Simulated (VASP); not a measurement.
## Results of a VASP single-point calculation on TlF (rocksalt)

POSCAR

```
Tl F
 1.0000000000000000
    -0.0000000000000000    2.7829731093036876    2.7829731093036876
     2.7829731093036876   -0.0000000000000000    2.7829731093036876
     2.7829731093036876    2.7829731093036876    0.0000000000000000
 Tl  F
   1   1
Cartesian
 -0.0000000000000000 -0.0000000000000000  0.0000000000000000
  2.7829731093036871  2.7829731093036871  2.7829731093036871
```

| Property | Result |
| --- | --- |
| gap between bands v and c | 2.38 eV |
| least direct gap | 2.38 eV |

Band v is the last that the valence electrons fill when counted band by band, and c is the next. Levels in eV from the top of v:

| point | v−1 | v | c | c+1 |
| --- | --- | --- | --- | --- |
| Γ | -2.68 | -2.68 | 10.42 | 10.42 |
| X | -3.01 | -2.40 | 4.28 | 7.60 |
| W | -3.32 | -0.85 | 5.13 | 5.13 |
| K | -2.76 | -1.07 | 4.67 | 5.02 |
| L | -2.42 | 0.00 | 2.38 | 7.97 |

Q: Which of these levels of theory gave these results?
A. PBE with spin–orbit coupling
B. r²SCAN
C. PBE
D. HSE06
E. PBE0
F. PBEsol
G. LDA

A: B.

The INCAR was:

```
ALGO = Normal
METAGGA = R2SCAN
EDIFF = 1E-7
LCHARG = .TRUE.
NSW = 0
ISMEAR = 0
SIGMA = 0.01
LREAL = .FALSE.
LWAVE = .FALSE.
PREC = Accurate
IBRION = -1
ISIF = 2
ENCUT = 520
LELF = .TRUE.
NBANDS = 17
LASPH = .TRUE.
NELM = 120
```

Cost: the r2SCAN single point behind this (2 atoms in its input) took 1.7 min of wall time on one MPI rank of Intel Xeon Platinum 8488C. Launch command: `mpirun -np 1 vasp_std`. The host was shared with other jobs.
